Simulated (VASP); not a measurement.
Computed with LDA (Ceperley-Alder, Perdew-Zunger), VASP's LDA PAW potentials (set 64) (plane waves; VASP).

VASP input:

POSCAR:
```
GaN
1.0
  1.5554777387  -2.6941664365   0.0000000000
  1.5554777387   2.6941664365   0.0000000000
  0.0000000000   0.0000000000   5.0679389152
Ga N
2 2
Cartesian
  1.5554777387  -0.8980572749   2.5349372044
  1.5554777387   0.8980572749   0.0009677468
  1.5554777387  -0.8980572749   4.4436146819
  1.5554777387   0.8980572749   1.9096452243
```

### INCAR
```
! general
SYSTEM  = GaN
PREC    = Accurate
ENCUT   = 620
LREAL   = F
LASPH   = T

! electronic loop
EDIFF   = 1E-6
NELM    = 100
ALGO    = Normal
LMAXMIX = 4

! smearing
ISMEAR  = 0
SIGMA   = 0.05

! ions
IBRION  = 2
NSW     = 40
ISIF    = 3
EDIFFG  = -0.02
PSTRESS = 100

! output
LWAVE   = F
LCHARG  = F
```

### KPOINTS
```
Automatic mesh
0
Gamma
8 8 5
0 0 0
```

POTCAR, in this order: Ga_d N (LDA.64 set). Program: vasp_std.

### Question
Predict the energy per atom (σ→0), without the PV term.

### Answer

```
Item                            Value
---------------------  --------------
energy per atom (σ→0)  -6.963 eV/atom
```

### OSZICAR
```
...
DAV:   8    -0.278738266689E+02    0.38632E-01   -0.32077E-01  2318   0.834E+00    0.912E-01
DAV:   9    -0.278503229097E+02    0.23504E-01   -0.12320E-01  2378   0.601E+00    0.265E-01
DAV:  10    -0.278511779106E+02   -0.85500E-03   -0.53163E-03  1650   0.863E-01    0.991E-02
DAV:  11    -0.278508770408E+02    0.30087E-03   -0.15125E-03  2140   0.768E-01    0.923E-03
DAV:  12    -0.278508974838E+02   -0.20443E-04   -0.20684E-04  1466   0.106E-01    0.143E-02
DAV:  13    -0.278508922625E+02    0.52213E-05   -0.18403E-05  1920   0.647E-02    0.344E-03
DAV:  14    -0.278508925371E+02   -0.27459E-06   -0.33774E-06  1418   0.142E-02
   1 F= -.25199714E+02 E0= -.25199714E+02  d E =-.251997E+02
```

The compound is GaN in the wurtzite structure. It was relaxed first under an external pressure of 10 GPa. With PSTRESS set, F and E0 in the last line of OSZICAR are enthalpies, which include the PV term.
